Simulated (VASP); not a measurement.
Here is the system:

```xyz
3
Lattice="1.7867 -3.0947 0.0000 1.7867 3.0947 0.0000 0.0000 0.0000 6.1397" Properties=species:S:1:pos:R:3 pbc="T T T"
Pt     0.0000     0.0000     0.0000
S      1.7867     1.0316     1.2254
S      1.7867    -1.0316     4.8142
```

Level of theory: PBE GGA, VASP's PBE PAW potentials (set 64) (plane waves; VASP). Numerical set-up: 480 eV cut-off, 8×8×4 Γ-centred mesh, Gaussian smearing of 0.050 eV, potentials Pt S.

Without a dispersion term in the relaxation, distances and binding between the weakly bound layers, chains or molecules are unreliable, and so is what depends on them.

Question: Give the force on each atom (eV/Å).

Answer: 
| atom | Fx | Fy | Fz |
|---|---|---|---|
| Pt1 | 0.000 | 0.000 | -0.815 |
| S2 | 0.000 | 0.000 | -0.164 |
| S3 | 0.000 | 0.000 | 0.979 |

Question: Give the stress tensor in GPa (positive for a compressed cell).

Answer: 
```
-2.53   0.00   0.00
 0.00  -2.53   0.00
 0.00   0.00  -3.40
```
The pressure is its mean diagonal, -2.82 GPa.

The compound is PtS2 in the 1T layered structure. This cell was strained or had an atom moved on purpose.
